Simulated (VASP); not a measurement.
Level of theory: HSE06 screened hybrid, VASP's PBE PAW potentials (set 64) (plane waves; VASP).

Input for VASP

### POSCAR
```
GaSe
1
    3.7725700000     0.0000000000     0.0000000000
   -1.8862850000     3.2671410000     0.0000000000
    0.0000000000     0.0000000000    16.5256100000
Ga Se
4 4
Direct
  0.3397650000   0.6736970000   0.1735620000
  0.6631930000   0.3352220000   0.8220080000
  0.6764080000   0.3418990000   0.6753330000
  0.3375350000   0.6659910000   0.3244450000
  0.3364780000   0.6597870000   0.6058000000
  0.6585830000   0.3330840000   0.3950410000
  0.6608090000   0.3241810000   0.1073270000
  0.3272290000   0.6661400000   0.8964840000
```

**INCAR**
```
# general
SYSTEM   = GaSe
PREC     = Accurate
ENCUT    = 300
LREAL    = .FALSE.   # projection in real space or not
LASPH    = .TRUE.   # aspherical one-centre terms
ISYM     = 3

# electronic loop
EDIFF    = 1E-6
NELM     = 100   # most electronic steps
ALGO     = Normal   # blocked Davidson
LMAXMIX  = 4   # l cut-off of mixed one-centre charges

# smearing
ISMEAR   = 0   # Gaussian
SIGMA    = 0.01

# functional
GGA      = PE   # PBE
LHFCALC  = .TRUE.
AEXX     = 0.25
HFSCREEN = 0.2
PRECFOCK = Fast

# ions
ISIF     = 2

# output
LWAVE    = .FALSE.
LCHARG   = .FALSE.
```

KPOINTS:
```
Automatic
0
gamma
 4 4 1
0 0 0
```

POTCAR, in this order: Ga_d Se (PBE.64 set). Program: vasp_std.

Task: What does the run give for the energy per atom (σ→0)?

Result: 
```yaml
energy per atom (σ→0): -4549 meV/atom
```

OSZICAR:
```
...
DAV:  15    -0.363933907617E+02   -0.37652E-04   -0.26923E-05  1064   0.344E-02    0.438E-02
DAV:  16    -0.363934139377E+02   -0.23176E-04   -0.11962E-05   923   0.230E-02    0.243E-02
DAV:  17    -0.363934272571E+02   -0.13319E-04   -0.62786E-06   968   0.127E-02    0.140E-02
DAV:  18    -0.363934344535E+02   -0.71964E-05   -0.25411E-06   758   0.954E-03    0.868E-03
DAV:  19    -0.363934382299E+02   -0.37764E-05   -0.12980E-06   774   0.665E-03    0.557E-03
DAV:  20    -0.363934401792E+02   -0.19493E-05   -0.68616E-07   673   0.438E-03    0.371E-03
DAV:  21    -0.363934411584E+02   -0.97922E-06   -0.36124E-07   657   0.377E-03
   1 F= -.36393441E+02 E0= -.36393441E+02  d E =-.277906E-13
```

The structure comes from a computed database's GaSe entry. The cell was not relaxed at this level, atoms are displaced from their ideal sites. The k-mesh is coarse (spacing up to 0.48 per Å, 2π included), so the numbers may not be converged in it.
